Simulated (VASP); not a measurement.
Calculation: PBEsol GGA, VASP's PBE PAW potentials (set 64) (plane waves; VASP 6.6.1).

Input for VASP

File POSCAR:
```
KI
5.009760
  0.0000000000   0.7071067277   0.7071067277
  0.7071067277   0.0000000000   0.7071067277
  0.7071067277   0.7071067277   0.0000000000
K I
1 1
Direct
 -0.0003540000  -0.0017200000   0.0001060000
  0.5003540000   0.5017200000   0.4998940000
```

INCAR:
```
SYSTEM = KI
PREC = Accurate
ENCUT = 600
EDIFF = 1E-6
NELM = 100
ALGO = Normal
LREAL = .FALSE.
LASPH = .TRUE.
ISMEAR = 0
SIGMA = 0.01
GGA = PS
LMAXMIX = 4
LWAVE = .FALSE.
LCHARG = .FALSE.
ISIF = 2
```

File KPOINTS:
```
Automatic
0
Gamma
  7 7 7
0 0 0
```

POTCAR, in this order: K_sv I (PBE.64 set). Program: vasp_std.

The resulting files:

File OSZICAR:
```
       N       E                     dE             d eps       ncg     rms          rms(c)
DAV:   1     0.101076062248E+03    0.10108E+03   -0.71010E+03  4128   0.126E+03
DAV:   2     0.929533908713E+00   -0.10015E+03   -0.93876E+02  4916   0.262E+02
DAV:   3    -0.554057685833E+01   -0.64701E+01   -0.64386E+01  5344   0.610E+01
DAV:   4    -0.589842942459E+01   -0.35785E+00   -0.35744E+00  7724   0.122E+01
DAV:   5    -0.589989319436E+01   -0.14638E-02   -0.14637E-02  5352   0.798E-01    0.286E+00
DAV:   6    -0.581590245057E+01    0.83991E-01   -0.11648E-01  5088   0.245E+00    0.207E+00
DAV:   7    -0.580841825390E+01    0.74842E-02   -0.12404E-01  5196   0.215E+00    0.860E-01
DAV:   8    -0.581294544804E+01   -0.45272E-02   -0.15793E-02  5348   0.106E+00    0.224E-01
DAV:   9    -0.581284459929E+01    0.10085E-03   -0.60238E-04  5388   0.165E-01    0.991E-02
DAV:  10    -0.581315874480E+01   -0.31415E-03   -0.50765E-04  5028   0.135E-01    0.837E-02
DAV:  11    -0.581315745561E+01    0.12892E-05   -0.58840E-05  5508   0.478E-02    0.131E-02
DAV:  12    -0.581315844160E+01   -0.98600E-06   -0.49462E-06  5236   0.224E-02
   1 F= -.58131584E+01 E0= -.58131584E+01  d E =-.938027E-23
```

OUTCAR:
```
------------------------ aborting loop because EDIFF is reached ----------------------------------------
  FORCE on cell =-STRESS in cart. coord.  units (eV):
  Direction    XX          YY          ZZ          XY          YZ          ZX
  --------------------------------------------------------------------------------------
  Total       -0.1783015     -0.1793053     -0.1776609     -0.0000378     -0.0000466     -0.0002857
  in kB       -3.2131424     -3.2312307     -3.2015986     -0.0006804     -0.0008391     -0.0051477
  external PRESSURE =      -3.2153239 kB  Pullay stress =       0.0000000 kB
  volume of cell :       88.91
      direct lattice vectors                 reciprocal lattice vectors
     0.000000000  3.542435000  3.542435000    -0.141145850  0.141145850  0.141145850
     3.542435000  0.000000000  3.542435000     0.141145850 -0.141145850  0.141145850
     3.542435000  3.542435000  0.000000000     0.141145850  0.141145850 -0.141145850
  FREE ENERGIE OF THE ION-ELECTRON SYSTEM (eV)
  ---------------------------------------------------
  free  energy   TOTEN  =        -5.8131584416 eV

  energy  without entropy=       -5.8131584416  energy(sigma->0) =       -5.81315844
```
(Selected blocks of OUTCAR.)

The structure comes from a computed database's KI entry; how it stands against other phases isn't given here. The cell was not relaxed at this level, atoms are displaced from their ideal sites. The run is one of a series of settings (ENCUT = 600 against the base run), some of them coarse on purpose.
